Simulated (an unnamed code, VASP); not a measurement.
# NbN in two plane-wave programs, part 2 of 2

Aim: how closely do two programs agree when they are given the same cell, functional and k mesh? The structure shown is the end of the unnamed-code relaxation below.

VASP 6.6.1 and the unnamed code.

So far. Step 3 (VASP: single point, PBEsol, pair 1): The run ends at a pressure of -5.02 GPa.

### Step 6. VASP: single point, PBEsol, pair 2

Level of this step: PBEsol; plane waves and PAW (Nb_sv, N) (VASP).

The same cell, functional, mesh and smearing now go to VASP, with its own data sets.

File INCAR:

```
SYSTEM = NbN
PREC = Accurate
ENCUT = 600
EDIFF = 1E-06
NELM = 120
ISMEAR = -1
SIGMA = 0.05
LREAL = .FALSE.
ALGO = Normal
GGA = PS
NBANDS = 24
LASPH = .TRUE.
LORBIT = 11
LWAVE = .FALSE.
LCHARG = .FALSE.
ISIF = 2
GGA_COMPAT = .FALSE.
KPAR = 2
```

File POSCAR:

```
NbN
1.0
    3.0043228000      0.0000000000      0.0000000000
    0.0000000000      3.0043228000      0.0000000000
    0.0000000000      0.0000000000      4.4434726433
Nb N
2 2
Direct
    0.0000000000      0.0000000000      0.0000000000
    0.5000000000      0.5000000000      0.5000000000
    0.0000000000      0.0000000000      0.5000000000
    0.5000000000      0.5000000000      0.0000000000
```

File KPOINTS:

```
Automatic mesh
0
Gamma
14 14 10
0 0 0
```

Potentials, in the order of the species: Nb_sv and N (PBE family, release 64).

Launch:

```
$ mpirun -np 2 vasp_std
```

Numbers of over 12 decimals in the logs are rounded to 6 here.

The program printed:

```text
[banner, memory and clock lines left out]
running    2 mpi-ranks, on    1 nodes
[...]
[... a notice as in an earlier step ...]

 LDA part: xc-table for (Slater+PW92), standard interpolation
 POSCAR, INCAR and KPOINTS ok, starting setup
[...]
entering main loop
       N       E                     dE             d eps       ncg     rms          rms(c)
DAV:   1     0.463306372465E+03    0.46331E+03   -0.21973E+04 10368   0.179E+03
DAV:   2    -0.103120168093E+02   -0.47362E+03   -0.46145E+03 11664   0.655E+02
DAV:   3    -0.481314135697E+02   -0.37819E+02   -0.36873E+02 18520   0.150E+02
DAV:   4    -0.500197763488E+02   -0.18884E+01   -0.18714E+01 15408   0.278E+01
[...]
DAV:  13    -0.436073207397E+02   -0.13478E-05   -0.16934E-05 16208   0.421E-02    0.955E-03
DAV:  14    -0.436073193180E+02    0.14217E-05   -0.76923E-06 15048   0.277E-02    0.102E-03
DAV:  15    -0.436073193854E+02   -0.67418E-07   -0.20748E-07  8824   0.492E-03
   1 F= -.43607319E+02 E0= -.43599467E+02  d E =-.157049E-01
```

Hardware: 2 MPI ranks of Intel Xeon Platinum 8375C at 2.90GHz (Ice Lake), shared host.

From OUTCAR (step 6):

```text
  Total        6.9412682      6.9412682     -0.1602249      0.0000000      0.0000000      0.0000000
  in kB      277.2896806    277.2896806     -6.4006635      0.0000000      0.0000000      0.0000000
  external PRESSURE =     182.7262326 kB  Pullay stress =       0.0000000 kB

 POSITION                                       TOTAL-FORCE (eV/Angst)
 -----------------------------------------------------------------------------------
      0.00000      0.00000      0.00000         0.000000      0.000000      0.000000
      1.50216      1.50216      2.22174         0.000000      0.000000      0.000000
      0.00000      0.00000      2.22174         0.000000      0.000000     -0.000000
      1.50216      1.50216      0.00000        -0.000000     -0.000000     -0.000000
 -----------------------------------------------------------------------------------
    total drift:                                0.000000     -0.000000     -0.000000

  FREE ENERGIE OF THE ION-ELECTRON SYSTEM (eV)
  ---------------------------------------------------
  free  energy   TOTEN  =       -43.6073193854 eV

  energy  without entropy=      -43.5916145078  energy(sigma->0) =      -43.59946695

[... 1 part as in an earlier step ...]

[... 2 further parts left out ...]
[key lines of the parts left out:]
E-fermi :  14.7751
```

The run ends at a pressure of 18.27 GPa.

### Step 7. Side by side

Compared:

```
      quantity  unnamed  VASP  difference
pressure (GPa)   18.97  18.27       +0.70
```

### Step 8. The unnamed code: relaxation, PBEsol

This run makes the geometry at which the two programs are then compared. The cell compared in this pair holds 40.73 Å³, against 40.11 Å³ for the pair before.

The structure compared here is the end of the unnamed-code relaxation.

File input.yaml:

```yaml
crystal:
  lattice:
    - [3.0352952, 0.0, 0.0]
    - [0.0, 3.0352952, 0.0]
    - [0.0, 0.0, 4.432720908]
  atoms:
    - { symbol: Nb, position: [0.0, 0.0, 0.0] }
    - { symbol: Nb, position: [0.5, 0.5, 0.5] }
    - { symbol: "N", position: [0.0, 0.0, 0.5] }
    - { symbol: "N", position: [0.5, 0.5, 0.0] }
kpoints:
  mp_grid: { grid: [14, 14, 10] }
scf:
  occupations: { method: fermi_dirac, width: 0.05 }
hamiltonian:
  xc: pbesol
  pseudopotentials: { kind: paw, paw: { folder: soft_1 }, xc_functional: pbe }
basis:
  ecutwfc: 600
output:
  forces: true
  stress: true
  write_density: true
  write_potential: true
  elf: true
  volumetric_format: npy
relax:
  f_tol: 0.005
  max_steps: 70
  cell: { stress_tol: 0.02, p_target: 0, fix: [a, b, alpha, beta, gamma] }
```

Launch:

```
$ dft run input.yaml --threads 4 --pin off --max-ram 10240MiB --backend cpu --events-out ev --progress --plain --runs-dir out
```

The program printed:

```text
[...]
Crystal: 4 atoms, lattice volume = 40.839 Å³
Basis set: ecut = 600 eV, 1369 PW (Γ), exchange–correlation on 50×50×72 points (8 copies of the dense FFT grid, shifted against one another)
Bands: 22, of which v1, the nominal top of the filled ones, is band 18 counted from 1 (17 counted from 0)
Symmetry: 32 space group operations
[...]
k-points: 216 of 1960
[...]
--- Relaxed structure (3 steps of the walk, 3 accepted, 1 SCFs on fresh bases) ---
[...]
cell:  # Å, volume = 40.7314 Å³
    - [3.0352952, 0, 0.0]
    - [0, 3.0352952, 0.0]
    - [0.0, 0.0, 4.421071]
  atoms:
    - { symbol: Nb, position: [0, 0, 0] }
    - { symbol: Nb, position: [0.500000, 0.500000, 0.500000] }
    - { symbol: N, position: [0, 0, 0.500000] }
    - { symbol: N, position: [0.500000, 0.500000, 0] }
[key lines of the parts left out:]
SCF converged after 8 iterations
Free energy (F): -9752.478697 eV
Fermi energy:    21.404093 eV
P = ⅓ Tr σ = 11.8772 GPa (118.772 kbar)
```

Run time: 32 s. Hardware: 4 threads of Arm Neoverse N1, shared host; peak memory 0.6 GiB.

### Step 9. VASP: single point, PBEsol, pair 3

The same cell, functional, mesh and smearing now go to VASP, with its own data sets.

INCAR is that of step 6.

File POSCAR:

```
NbN
1.0
    3.0352952000      0.0000000000      0.0000000000
    0.0000000000      3.0352952000      0.0000000000
    0.0000000000      0.0000000000      4.4210711668
Nb N
2 2
Direct
    0.0000000000      0.0000000000      0.0000000000
    0.5000000000      0.5000000000      0.5000000000
    0.0000000000      0.0000000000      0.5000000000
    0.5000000000      0.5000000000      0.0000000000
```

KPOINTS is that of step 6.

Launch:

```
$ mpirun -np 2 vasp_std
```

The program printed:

```text
[... set-up lines as in an earlier step ...]
 entering main loop
       N       E                     dE             d eps       ncg     rms          rms(c)
DAV:   1     0.458102729009E+03    0.45810E+03   -0.21937E+04 10368   0.179E+03
DAV:   2    -0.106094174209E+02   -0.46871E+03   -0.45708E+03 11656   0.652E+02
DAV:   3    -0.482360076566E+02   -0.37627E+02   -0.36571E+02 18584   0.149E+02
DAV:   4    -0.501548939551E+02   -0.19189E+01   -0.19095E+01 15472   0.279E+01
[...]
DAV:  11    -0.437248127461E+02    0.60409E-04   -0.70753E-04 14912   0.262E-01    0.616E-02
DAV:  12    -0.437248098126E+02    0.29335E-05   -0.21313E-05 16448   0.457E-02    0.271E-02
DAV:  13    -0.437248099190E+02   -0.10641E-06   -0.25437E-06 10936   0.207E-02
   1 F= -.43724810E+02 E0= -.43716476E+02  d E =-.166682E-01
```

From OUTCAR (step 9):

```text
  Total        4.3654099      4.3654099     -0.1473714      0.0000000     -0.0000000      0.0000000
  in kB      171.7142081    171.7142081     -5.7968816      0.0000000     -0.0000000      0.0000000
  external PRESSURE =     112.5438449 kB  Pullay stress =       0.0000000 kB

 POSITION                                       TOTAL-FORCE (eV/Angst)
 -----------------------------------------------------------------------------------
      0.00000      0.00000      0.00000         0.000000     -0.000000      0.000000
      1.51765      1.51765      2.21054        -0.000000      0.000000     -0.000000
      0.00000      0.00000      2.21054         0.000000     -0.000000      0.000000
      1.51765      1.51765      0.00000         0.000000      0.000000      0.000000
 -----------------------------------------------------------------------------------
    total drift:                                0.000000     -0.000000     -0.000000

  FREE ENERGIE OF THE ION-ELECTRON SYSTEM (eV)
  ---------------------------------------------------
  free  energy   TOTEN  =       -43.7248099190 eV

  energy  without entropy=      -43.7081416960  energy(sigma->0) =      -43.71647581

[... 1 part as in an earlier step ...]

[... 2 further parts left out ...]
[key lines of the parts left out:]
E-fermi :  14.5195
```

The run ends at a pressure of 11.25 GPa.

### Step 10. Differences

Compared:

```csv
quantity,unnamed code,VASP,difference
pressure (GPa),11.88,11.25,+0.62
```

### Step 11. Outcome

| Item | Value |
| --- | --- |
| difference in pressure (single point, PBEsol, pair 1) | 0.57 GPa |
| difference in pressure (single point, PBEsol, pair 2) | 0.70 GPa |
| difference in pressure (single point, PBEsol, pair 3) | 0.62 GPa |

What this shows: The difference in pressure is 0.70 GPa (single point, PBEsol, pair 2), within the 1 GPa picked in this series as the mark of a large difference. 1 further pair of this series is not shown here. Such differences can come from data sets, numerical settings and the points named under the comparisons, not from the functional's error against experiment.

[Lines on the potential files, build, host, timing and source positions are cut from VASP's logs without a mark.]

[Logs are printed without paths, hosts, clocks, repeated set-up lines and the standing remarks that a program may print on its own settings, such as how far it seeks lower states.]

[Hosts, paths, dates, database ids (printed as entryN), source tags and the programs' standing remarks are cut or masked in the printed files.]

[VASP runs that did not converge can be left out without a line of their own.]
